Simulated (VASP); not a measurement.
Input of a VASP 6.6.1 run:

Contents of INCAR:

```
ALGO = Fast
EDIFF = 1E-6
ENCUT = 520
GGA = PE
ISIF = 2
ISMEAR = 1
LASPH = T
LCHARG = T
LELF = T
LREAL = F
LVHAR = T
LWAVE = F
NBANDS = 42
NELM = 100
PREC = Accurate
SIGMA = 0.0334
```

KPOINTS

```
k-points
0
Gamma
  5 5 5
```

Contents of POSCAR:

```
NiPtS2
1.0
    2.9435474100      4.7168617000      0.0000000000
    2.9435474100     -4.7168617000      0.0000000000
    0.0000000000      0.0000000000     -4.8811047000
S Pt Ni
4 2 2
Direct
    0.3300000000      0.1700000000      0.7500000000
    0.6700000000      0.8300000000      0.2500000000
    0.1700000000      0.3300000000      0.2500000000
    0.8300000000      0.6700000000      0.7500000000
    0.3450000000      0.6550000000      0.7500000000
    0.6550000000      0.3450000000      0.2500000000
    0.0000000000      0.0000000000      0.0000000000
    0.0000000000      0.0000000000      0.5000000000
```

Potentials or basis: VASP PAW PBE potentials, release 64 (S, Pt, Ni).

The run is started by

```sh
$ cat potpaw_PBE.64/S/POTCAR potpaw_PBE.64/Pt/POTCAR potpaw_PBE.64/Ni/POTCAR > POTCAR
$ mpirun -np 1 vasp_std > vasp.out
```

**Question.** Estimate the largest force.

**Answer.** 3.191 eV/Å.

**Question.** What does it give for the pressure?

**Answer.** 9.1 GPa.

**Question.** Estimate the band gap on the k mesh.

**Answer.** None (metal or under the smearing width).

Forces in eV/Å, atoms in the order of the input:
```
S    2.628  1.809  0.000
S   -2.628 -1.809  0.000
S    2.628 -1.809  0.000
S   -2.628  1.809  0.000
Pt   0.000  0.394  0.000
Pt   0.000 -0.394  0.000
Ni   0.000  0.000  0.000
Ni   0.000  0.000  0.000
```

Caveat: the run has no spin polarisation; forces of over 1 eV/Å show positions far from the minimum, so gaps and moduli don't describe the material at rest. Spin polarisation is off, so any magnetic state and its effect on volume and gap are missing.

Time and hardware: the PBE single point behind this (8 atoms in its input) took 2.8 min of wall time on one MPI rank of Intel Xeon Platinum 8488C (Sapphire Rapids). The host was shared with other jobs, which can slow a run.
